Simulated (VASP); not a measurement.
# CsBeCl3: structure and properties in VASP, part 3 of 4

Wanted: the relaxed cell of CsBeCl3 and its properties. The cell is invented: it takes the structure of a Materials Project entry for RbSrCl3 (space group 221 there), with some of its atoms replaced by other elements, volume scaled by an estimate. It may not be a known or stable phase. The atoms of the start are displaced at random from the sites of a Pm-3m cell.

VASP 6.6.1; r2SCAN; plane waves and PAW (Cs_sv, Cl, Be); invented cell.

So far, gap on the k-mesh (eV): step 3 (full relaxation (r2SCAN)) 6.10; step 4 (single point with fields (r2SCAN)) 6.08.

## Step 6: Density of states (r2SCAN)

Here the states are counted by energy and projected on the atoms. The mesh is finer than in the run before.

INCAR

```
SYSTEM = CsBeCl3
PREC = Accurate
ENCUT = 400
EDIFF = 1E-06
NELM = 100
ISMEAR = -5
SIGMA = 0.05
LREAL = .FALSE.
ALGO = Normal
METAGGA = R2SCAN
LASPH = .TRUE.
NBANDS = 31
LORBIT = 11
LWAVE = .FALSE.
LCHARG = .FALSE.
KPAR = 2
NEDOS = 2001
```

POSCAR

```
CsBeCl3
1.0
    5.3360101313      0.2757946961     -0.2644201846
    0.2549770736      5.3272805574     -0.2478544734
   -0.2743385505     -0.2809754694      5.3509273583
Cs Cl Be
1 3 1
Direct
    0.5075099571      0.5082876130      0.4902755344
    0.4341686504      0.9718099076      0.0275634845
    0.9695131900      0.4341354151      0.0281716886
    0.9718849815      0.9718791532      0.5655207380
    0.1121792209      0.1129429110      0.8868415544
```

KPOINTS

```
Automatic mesh
0
Gamma
6 6 6
0 0 0
```

PAW data sets: Cs_sv, Cl and Be (PBE family, release 64).

Command:

```console
$ mpirun -np 2 vasp_std
```

The log of the run:

```text
[... set-up lines as in an earlier step ...]
 entering main loop
       N       E                     dE             d eps       ncg     rms          rms(c)
DAV:   1     0.131895365503E+03    0.13190E+03   -0.11248E+04  6944   0.717E+02
DAV:   2    -0.501326728911E+02   -0.18203E+03   -0.17257E+03  9512   0.165E+02
DAV:   3    -0.647338154159E+02   -0.14601E+02   -0.14536E+02  9080   0.509E+01
DAV:   4    -0.648983587469E+02   -0.16454E+00   -0.16447E+00  8752   0.663E+00
DAV:   5    -0.649008811041E+02   -0.25224E-02   -0.25222E-02  9084   0.831E-01    0.692E+00
DAV:   6    -0.571650852692E+02    0.77358E+01   -0.11968E+00  7518   0.597E+00    0.527E+00
DAV:   7    -0.571505143786E+02    0.14571E-01   -0.60774E-01  9232   0.317E+00    0.188E+00
DAV:   8    -0.571555185315E+02   -0.50042E-02   -0.61345E-02  7835   0.109E+00    0.101E+00
DAV:   9    -0.571614979360E+02   -0.59794E-02   -0.82975E-03  8429   0.480E-01    0.278E-01
DAV:  10    -0.571615130256E+02   -0.15090E-04   -0.22607E-04  8105   0.805E-02    0.783E-02
DAV:  11    -0.571619298035E+02   -0.41678E-03   -0.43678E-04  7791   0.116E-01    0.204E-02
DAV:  12    -0.571619276568E+02    0.21467E-05   -0.94969E-06  9203   0.161E-02    0.210E-02
DAV:  13    -0.571619275442E+02    0.11259E-06   -0.18375E-06  8159   0.676E-03
   1 F= -.57161928E+02 E0= -.57161928E+02  d E =0.000000E+00
```

The job ended after 3.9 min (2 MPI ranks of Intel Xeon 6975P-C (Granite Rapids), shared host; peak memory 0.79 GiB; 7.8 min of CPU time).

OUTCAR, selected parts (step 6):

```text
   k-points           NKPTS =    112   k-points in BZ     NKDIM =    112   number of bands    NBANDS=     31

   NELECT =      32.0000    total number of electrons

 E-fermi :  -1.4400

 k-point     2 :       0.1667   -0.0000    0.0000
  band No.  band energies     occupation
    ...
     12      -2.3850      2.00000
     13      -2.1962      2.00000
     14      -1.9743      2.00000
     15      -1.9157      2.00000
     16      -1.7542      2.00000
     17       4.8020      0.00000
     18       4.9763      0.00000
     19       5.8103      0.00000
     20       5.8310      0.00000
     21       6.8337      0.00000
    ...

  Total       -0.0164048     -0.0271804     -0.0250871      0.0033657     -0.0047555      0.0089364
  in kB       -0.1740493     -0.2883753     -0.2661663      0.0357087     -0.0504546      0.0948124
  external PRESSURE =      -0.2428636 kB  Pullay stress =       0.0000000 kB

 POSITION                                       TOTAL-FORCE (eV/Angst)
 -----------------------------------------------------------------------------------
      2.70318      2.71000      2.36325         0.000054      0.000040      0.003141
      2.55696      5.28910     -0.20818        -0.002054     -0.000548      0.002235
      5.27630      2.57223     -0.21322         0.007077     -0.003361     -0.001357
      5.27865      5.28662      2.52819        -0.005908     -0.000373     -0.007082
      0.38409      0.38344      4.68777         0.000832      0.004243      0.003063
 -----------------------------------------------------------------------------------
    total drift:                               -0.002028     -0.003446      0.004780

  FREE ENERGIE OF THE ION-ELECTRON SYSTEM (eV)
  ---------------------------------------------------
  free  energy   TOTEN  =       -57.1619275442 eV

  energy  without entropy=      -57.1619275442  energy(sigma->0) =      -57.16192754

[... 9 parts as in an earlier step ...]

[... 7 further parts left out ...]
```

Numbers from this step:

- irreducible k-points: 112
- Fermi energy: -1.44 eV
- pressure: -0.02429 GPa
- valence top at k: 0.5, 0.5, 0.5

The density of states has structure finer than the step of the table below, so its rows give means over 1 eV, whole bins alone (the curve runs from -12.0 to 9.41 eV). Peaks (eV: height): total -5.8: 30.8, -2.1: 11.6, -0.8: 12.1, -0.5: 16.7; Cl p -2.4: 5.43, -2.1: 6.65, -0.8: 7.58, -0.5: 11.0; Be p -2.4: 0.994, -2.1: 1.25, 7.0: 0.963; Be s -3.2: 1.18; Cs p -5.8: 23.3.

States under -12.0 eV and over 9.4 eV are left out. The density of states by energy, zero at the valence-band top; means over each step; values in states/eV/cell:

```csv
energy (eV),total,Cl p,Be p,Be s,Cs p
-7,0,0,0,0,0
-6,5.98,0.0568,0.00262,0.00252,4.52
-5,0,0,0,0,0
-4,0.0284,0.0139,5.7e-5,0.00414,3.8e-4
-3,2.14,1.09,0.0268,0.293,0.0185
-2,5.03,2.79,0.440,0.0117,0.0670
-1,7.24,4.51,0.0724,0.00413,0.0839
0,3.51,2.33,0.00820,6.0e-4,0.0187
1,0,0,0,0,0
2,0,0,0,0,0
3,0,0,0,0,0
4,0,0,0,0,0
5,0,0,0,0,0
6,0.174,0.0114,0.0279,0.00207,5.4e-4
7,2.63,0.204,0.378,0.0243,0.0180
8,4.07,0.177,0.0852,0.0463,0.0282
```

The gap on this mesh is 6.08 eV. In the top eV of the valence band the largest shares in the PAW spheres are Cl p 65 %. The rest lies in smaller channels or between the spheres.

## Step 7: Elastic tensor by finite strains (r2SCAN)

IBRION = 6 with ISIF = 3 strains the cell both ways at fixed fractional positions, and adds the ions' share afterwards from the force constants. Stress converges slowly with the basis, so the cutoff is raised.

INCAR

```
SYSTEM = CsBeCl3
PREC = Accurate
ENCUT = 500
EDIFF = 1E-07
NELM = 100
ISMEAR = -1
SIGMA = 0.05
LREAL = .FALSE.
ALGO = Normal
METAGGA = R2SCAN
LASPH = .TRUE.
NBANDS = 22
LORBIT = 11
LWAVE = .FALSE.
LCHARG = .FALSE.
KPAR = 2
IBRION = 6
NFREE = 2
POTIM = 0.015
ISIF = 3
NSW = 1
```

POSCAR is that of step 6.

KPOINTS

```
Automatic mesh
0
Gamma
4 4 4
0 0 0
```

Command:

```console
$ mpirun -np 2 vasp_std
```

The log of the run:

```text
[... set-up lines as in an earlier step ...]
 entering main loop
       N       E                     dE             d eps       ncg     rms          rms(c)
DAV:   1     0.177037774344E+03    0.17704E+03   -0.13319E+04  1584   0.120E+03
DAV:   2    -0.450763255982E+02   -0.22211E+03   -0.21290E+03  2304   0.225E+02
DAV:   3    -0.646216790268E+02   -0.19545E+02   -0.19482E+02  2010   0.788E+01
DAV:   4    -0.649047982630E+02   -0.28312E+00   -0.28289E+00  1980   0.116E+01
DAV:   5    -0.649103773284E+02   -0.55791E-02   -0.55784E-02  2000   0.165E+00    0.700E+00
DAV:   6    -0.571775211594E+02    0.77329E+01   -0.14785E+00  1794   0.881E+00    0.537E+00
DAV:   7    -0.571594602618E+02    0.18061E-01   -0.83553E-01  2004   0.451E+00    0.191E+00
DAV:   8    -0.571644039120E+02   -0.49437E-02   -0.84896E-02  1860   0.167E+00    0.108E+00
DAV:   9    -0.571704668937E+02   -0.60630E-02   -0.10766E-02  2004   0.703E-01    0.243E-01
DAV:  10    -0.571706614456E+02   -0.19455E-03   -0.28083E-04  1884   0.114E-01    0.908E-02
DAV:  11    -0.571710897484E+02   -0.42830E-03   -0.51161E-04  1866   0.177E-01    0.160E-02
DAV:  12    -0.571710887003E+02    0.10481E-05   -0.14278E-05  1998   0.273E-02    0.220E-02
DAV:  13    -0.571710884697E+02    0.23054E-06   -0.18840E-06  1968   0.915E-03    0.645E-03
DAV:  14    -0.571710879758E+02    0.49392E-06   -0.81395E-07  2004   0.505E-03    0.971E-04
DAV:  15    -0.571710879767E+02   -0.91381E-09   -0.20583E-08  1416   0.988E-04
   1 F= -.57171088E+02 E0= -.57171088E+02  d E =-.689157E-10
 Found    15 degrees of freedom:
 Adding 6 more for cell shape distortion
 Finite differences POTIM= 0.01500 DOF=  21
 bond charge predicted
       N       E                     dE             d eps       ncg     rms          rms(c)
DAV:   1    -0.572072655945E+02   -0.36178E-01   -0.19466E+00  1584   0.768E+00    0.127E+00
DAV:   2    -0.571749927711E+02    0.32273E-01   -0.53616E-02  1848   0.144E+00    0.534E-01
DAV:   3    -0.571665289199E+02    0.84639E-02   -0.30260E-02  1926   0.889E-01    0.285E-01
DAV:   4    -0.571664494573E+02    0.79463E-04   -0.15004E-03  1968   0.238E-01    0.980E-02
DAV:   5    -0.571664629729E+02   -0.13516E-04   -0.62907E-04  1920   0.148E-01    0.535E-02
DAV:   6    -0.571664692697E+02   -0.62968E-05   -0.89362E-05  1980   0.514E-02    0.176E-02
DAV:   7    -0.571664717636E+02   -0.24938E-05   -0.74605E-06  1956   0.178E-02    0.452E-03
DAV:   8    -0.571664717152E+02    0.48369E-07   -0.94848E-07  1986   0.589E-03
   2 F= -.57166472E+02 E0= -.57166472E+02  d E =-.219169E-10
[... from here on, the cycles between the ionic steps are left out ...]
   3 F= -.57166450E+02 E0= -.57166450E+02  d E =-.573284E-10
   4 F= -.57166416E+02 E0= -.57166416E+02  d E =-.170674E-10
   5 F= -.57166722E+02 E0= -.57166722E+02  d E =-.712313E-10
   6 F= -.57166328E+02 E0= -.57166328E+02  d E =-.258833E-10
   7 F= -.57166543E+02 E0= -.57166543E+02  d E =-.274190E-10
   8 F= -.57168993E+02 E0= -.57168993E+02  d E =-.732988E-10
   9 F= -.57168923E+02 E0= -.57168923E+02  d E =-.796235E-10
  10 F= -.57168917E+02 E0= -.57168917E+02  d E =-.730943E-10
  11 F= -.57169022E+02 E0= -.57169022E+02  d E =-.846437E-10
  12 F= -.57169129E+02 E0= -.57169129E+02  d E =-.563733E-10
  13 F= -.57168826E+02 E0= -.57168826E+02  d E =-.105982E-09
  14 F= -.57170971E+02 E0= -.57170971E+02  d E =-.638282E-10
  15 F= -.57170961E+02 E0= -.57170961E+02  d E =-.789976E-10
  16 F= -.57170964E+02 E0= -.57170964E+02  d E =-.665165E-10
  17 F= -.57170970E+02 E0= -.57170970E+02  d E =-.757160E-10
  18 F= -.57171015E+02 E0= -.57171015E+02  d E =-.820197E-10
  19 F= -.57170920E+02 E0= -.57170920E+02  d E =-.613474E-10
  20 F= -.57170110E+02 E0= -.57170110E+02  d E =-.678899E-10
  21 F= -.57170112E+02 E0= -.57170112E+02  d E =-.753173E-10
  22 F= -.57170730E+02 E0= -.57170730E+02  d E =-.729084E-10
  23 F= -.57170743E+02 E0= -.57170743E+02  d E =-.696250E-10
  24 F= -.57170763E+02 E0= -.57170763E+02  d E =-.656146E-10
  25 F= -.57170703E+02 E0= -.57170703E+02  d E =-.772465E-10
  26 F= -.57170825E+02 E0= -.57170825E+02  d E =-.745253E-10
  27 F= -.57170647E+02 E0= -.57170647E+02  d E =-.681654E-10
  28 F= -.57170096E+02 E0= -.57170096E+02  d E =-.652685E-10
  29 F= -.57170155E+02 E0= -.57170155E+02  d E =-.782363E-10
  30 F= -.57170713E+02 E0= -.57170713E+02  d E =-.667124E-10
  31 F= -.57170750E+02 E0= -.57170750E+02  d E =-.761249E-10
  32 F= -.57170657E+02 E0= -.57170657E+02  d E =-.763353E-10
  33 F= -.57170816E+02 E0= -.57170816E+02  d E =-.664058E-10
  34 F= -.57170736E+02 E0= -.57170736E+02  d E =-.738495E-10
  35 F= -.57170738E+02 E0= -.57170738E+02  d E =-.688005E-10
  36 F= -.57169975E+02 E0= -.57169975E+02  d E =-.737668E-10
  37 F= -.57170239E+02 E0= -.57170239E+02  d E =-.692144E-10
  38 F= -.57169834E+02 E0= -.57169834E+02  d E =-.763102E-10
  39 F= -.57169857E+02 E0= -.57169857E+02  d E =-.692290E-10
  40 F= -.57169897E+02 E0= -.57169897E+02  d E =-.801695E-10
  41 F= -.57169824E+02 E0= -.57169824E+02  d E =-.657788E-10
  42 F= -.57169918E+02 E0= -.57169918E+02  d E =-.706267E-10
 Finite differences progress:
  Degree of freedom:  21/ 21
  Displacement:        1/  2
  Total:              41/ 42
 bond charge predicted
       N       E                     dE             d eps       ncg     rms          rms(c)
DAV:   1    -0.571693195085E+02    0.59822E-03   -0.15156E-01  1584   0.193E+00    0.416E-01
DAV:   2    -0.571697235704E+02   -0.40406E-03   -0.54868E-03  2016   0.428E-01    0.925E-02
DAV:   3    -0.571697164301E+02    0.71403E-05   -0.38123E-04  1956   0.112E-01    0.559E-02
DAV:   4    -0.571697503607E+02   -0.33931E-04   -0.17006E-04  1974   0.790E-02    0.179E-02
DAV:   5    -0.571697588261E+02   -0.84654E-05   -0.16820E-05  2010   0.276E-02    0.223E-02
DAV:   6    -0.571697611545E+02   -0.23285E-05   -0.64976E-06  2168   0.173E-02    0.967E-03
DAV:   7    -0.571697615803E+02   -0.42580E-06   -0.15901E-06  1992   0.728E-03    0.298E-03
DAV:   8    -0.571697616779E+02   -0.97523E-07   -0.23424E-07  1664   0.419E-03
  43 F= -.57169762E+02 E0= -.57169762E+02  d E =-.745586E-10
 Finite differences progress:
  Degree of freedom:  21/ 21
  Displacement:        2/  2
  Total:              42/ 42
```

The job ended after 48 min (2 MPI ranks; peak memory 0.74 GiB; 1.6 h of CPU time).

(Continued in part 4 of 4.)

[Lines on the potential files, build, host, timing and source positions are cut from VASP's logs without a mark.]

[Logs are printed without paths, hosts, clocks, repeated set-up lines and the standing remarks that a program may print on its own settings, such as how far it seeks lower states.]

[Hosts, paths, dates, database ids (printed as entryN), source tags and the programs' standing remarks are cut or masked in the printed files.]

[A measured line is paired with the nearest computed mode of its activity, which favours agreement.]

[In band tables of VASP the shares of atoms and orbitals are scaled to a sum of 1 inside the atoms' spheres.]
